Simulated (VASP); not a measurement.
A convergence study with VASP on Se (space group no. 152 when undisturbed): a few settings are varied, all else stays as given below, so the limit is that of these other settings. One atom is moved off its site, so that forces are finite.

```
CELL_PARAMETERS angstrom
      2.19156    -3.79589     0.00000
      2.19156     3.79589     0.00000
      0.00000     0.00000     4.96485
ATOMIC_POSITIONS crystal
  Se 0.00000 0.22500 0.66667
  Se 0.78641 0.78641 0.00000
  Se 0.22500 0.00000 0.33333
```

All values below come from LDA (Ceperley-Alder, Perdew-Zunger), VASP's LDA PAW potentials (set 64) (plane waves; VASP). The last row used: 300 eV cut-off, 7×7×5 Γ-centred mesh, Fermi-Dirac smearing of 0.010 eV, potentials Se.

| setting | E (eV/atom) | pressure (GPa) | largest force (eV/Å) | irreducible k-points |
|---|---|---|---|---|
| EDIFF = 1E-01 | ? | ? | ? | 72 |
| EDIFF = 1E-02 | -4.0986 | -0.57 | 0.551 | 72 |
| EDIFF = 1E-03 | -4.0986 | -0.48 | 0.587 | 72 |
| EDIFF = 1E-04 | -4.0986 | -0.48 | 0.586 | 72 |
| EDIFF = 1E-05 | -4.0986 | -0.45 | 0.586 | 72 |
| EDIFF = 1E-06 | -4.0986 | -0.45 | ? | 72 |
| EDIFF = 1E-07 | -4.0986 | -0.46 | 0.587 | 72 |
| EDIFF = 1E-08 | -4.0986 | -0.46 | 0.587 | 72 |
| EDIFF = 1E-10 | -4.0986 | -0.46 | 0.587 | 72 |
| EDIFF = 1E-12 | -4.0986 | -0.46 | 0.587 | 72 |

Question: What belongs in the gaps?

Answer: 
- EDIFF = 1E-06, largest force (eV/Å): 0.588
- EDIFF = 1E-01, E (eV/atom): -4.1108
- EDIFF = 1E-01, pressure (GPa): 0.22
- EDIFF = 1E-01, largest force (eV/Å): 0.612

Left out are rungs that failed or repeat a setting and relaxations that didn't move; long series are thinned to 24 rows.

The structure is a typed Se crystal (space group no. 152). The cell was not relaxed at this level, it is distorted from the ideal structure.
